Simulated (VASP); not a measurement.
These are PBE GGA, VASP's PBE PAW potentials (set 64) (plane waves; VASP 6.6.1) settings.

Input for VASP

KPOINTS:
```
Automatic
0
Gamma
4 4 4
0 0 0
```

### POSCAR
```
KZnF3
1
    4.0474200000     0.0000000000     0.0000000000
    0.0000000000     4.0474200000     0.0000000000
    0.0000000000     0.0000000000     4.0474200000
K Zn F
1 1 3
Direct
 -0.0105810000   0.0176820000  -0.0224880000
  0.5005220000   0.4794250000   0.5231750000
  0.0101170000   0.5117630000   0.4891570000
  0.4857200000  -0.0020780000   0.4945660000
  0.5142210000   0.4932090000   0.0155900000
```

INCAR:
```
SYSTEM=KZnF3
PREC=Accurate; ENCUT=400; LREAL=.FALSE.
LASPH=.TRUE.
EDIFF=1E-6; NELM=100; ALGO=Normal
LMAXMIX=4
ISMEAR=0; SIGMA=0.01
GGA=PE
ISIF=2
LWAVE=.FALSE.; LCHARG=.FALSE.
```

POTCAR, in this order: K_sv Zn F (PBE.64 set). Program: vasp_std.

Task: What will the output report for the number of irreducible k-points (NKPTS), largest plane-wave count, number of space-group operations, FFT grid (NGX, NGY, NGZ)?

Result: 
```json
{
  "number of irreducible k-points (NKPTS)": "36",
  "largest_plane_wave_count": "1228",
  "number_of_space_group_operations": "1",
  "FFT grid (NGX, NGY, NGZ)": "28 × 28 × 28"
}
```

The structure comes from a computed database's KZnF3 entry; how it stands against other phases isn't given here. The cell was not relaxed at this level, atoms are displaced from their ideal sites.
